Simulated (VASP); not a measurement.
VASP ran on this input.

POSCAR:
```
Mn
1.0
 -1.3722409734   1.3722409734   1.3722409734
  1.3722409734  -1.3722409734   1.3722409734
  1.3722409734   1.3722409734  -1.3722409734
Mn
1
Cartesian
  0.0000000000   0.0000000000   0.0000000000
```

### INCAR
```
ALGO=Normal
EDIFF=1E-6
EDIFFG=-0.01
ENCUT=400
GGA=PS
IBRION=2
ISIF=3
ISMEAR=1
LASPH=.TRUE.
LCHARG=.FALSE.
LMAXMIX=4
LREAL=.FALSE.
LWAVE=.FALSE.
NELM=100
NSW=60
PREC=Accurate
SIGMA=0.1
SYSTEM=Mn
```

### KPOINTS
```
Automatic mesh
0
Gamma
17 17 17
0 0 0
```

POTCAR, in this order: Mn_pv (PBE.64 set). Program: vasp_std.

Problem. Translate this PBEsol calculation to the unnamed code.

Solution. One equivalent input (not run):
Unnamed-code input:
```yaml
crystal:
  lattice:
    - [-1.3722410, 1.3722410, 1.3722410]
    - [1.3722410, -1.3722410, 1.3722410]
    - [1.3722410, 1.3722410, -1.3722410]
  atoms:
    - { symbol: Mn, position: [0.0000000, 0.0000000, 0.0000000] }
kpoints:
  mp_grid: { grid: [17, 17, 17] }
hamiltonian:
  xc: pbesol
  pseudopotentials: { kind: paw }
scf:
  occupations: { method: methfessel_paxton, width: 0.1 }
  max_iter: 100
relax:
  max_steps: 60
  f_tol: 0.01
  cell: {}
output: { forces: true, stress: true, eigenvalues: true }
```
What does not carry over: each code has its own PAW files, so the cut-off isn't converted (ENCUT is set for VASP's; basis.ecutwfc is left out, and the unnamed code then takes the one that its files recommend); the unnamed code stops its SCF on the density residual and VASP on the energy change (EDIFF).

The structure was generated: Mn was put into the bcc type (Im-3m), which need not be its known phase. This run relaxes it. Symmetry was kept, so distortions that lower it aren't found. The start is the result of an earlier pass.
